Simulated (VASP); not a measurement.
Given:

```xyz
16
Lattice="6.3449 0.0000 0.0000 3.1724 4.4865 0.0000 0.0000 0.0000 20.7849" Properties=species:S:1:pos:R:3 pbc="T T T"
W      0.0000     2.2433     7.0276
W      3.1724     2.2433     7.0276
W      1.5862     4.4865     7.0276
W      4.7587     4.4865     7.0276
W      0.0000     0.0000     9.2708
W      3.1724     0.0000     9.2708
W      1.5862     2.2433     9.2708
W      4.7587     2.2433     9.2708
W      0.0000     2.2433    11.5141
W      3.1724     2.2433    11.5141
W      1.5862     4.4865    11.5141
W      4.7587     4.4865    11.5141
W      0.0000     0.0000    13.7574
W      3.1724     0.0000    13.7574
W      1.5862     2.2433    13.7574
W      4.7587     2.2433    13.7574
```

Level of theory: PBE GGA, VASP's PBE PAW potentials (set 64) (plane waves; VASP). Settings: PREC = Normal, EDIFF = 1E-5, 400 eV cut-off, 5×6×1 Γ-centred mesh, first-order Methfessel-Paxton smearing of 0.10 eV, potentials W.

**Question.** The ions are relaxed. What does this cell relax into?

**Answer.** 
```xyz
16
Lattice="6.3449 0.0000 0.0000 3.1724 4.4865 0.0000 0.0000 0.0000 20.7849" Properties=species:S:1:pos:R:3 pbc="T T T"
W      6.3449     2.2433     7.1070
W      3.1724     2.2433     7.1070
W      4.7587     0.0000     7.1070
W      1.5862     0.0000     7.1070
W      0.0000     0.0000     9.2639
W      3.1724     0.0000     9.2639
W      1.5862     2.2433     9.2639
W      4.7587     2.2433     9.2639
W      6.3449     2.2433    11.5211
W      3.1724     2.2433    11.5211
W      4.7587     0.0000    11.5211
W      1.5862     0.0000    11.5211
W      0.0000     0.0000    13.6779
W      3.1724     0.0000    13.6779
W      1.5862     2.2433    13.6779
W      4.7587     2.2433    13.6779
```

**Question.** How much energy does the relaxation gain?

**Answer.** The energy (σ→0) changes by -15.7 meV/atom, in 9 ionic steps.

| step | E(σ→0) (eV) | max force (eV/Å) | pressure (GPa) | volume (Å³) |
|---|---|---|---|---|
| 1 | -196.3521 | 0.689 | -5.21 | 591.67 |
| 2 | -196.5375 | 0.249 | -4.09 | 591.67 |
| 3 | -196.5382 | 0.231 | -4.00 | 591.67 |
| 4 | -196.5718 | 0.178 | -3.58 | 591.67 |
| 5 | -196.6021 | 0.067 | -2.78 | 591.67 |
| 6 | -196.6030 | 0.041 | -2.62 | 591.67 |
| 7 | -196.6029 | 0.047 | -2.65 | 591.67 |
| 8 | -196.6032 | 0.033 | -2.74 | 591.67 |
| 9 | -196.6034 | 0.003 | -2.70 | 591.67 |

The cell is a thin slab with vacuum, built from W (bcc): (110) face.
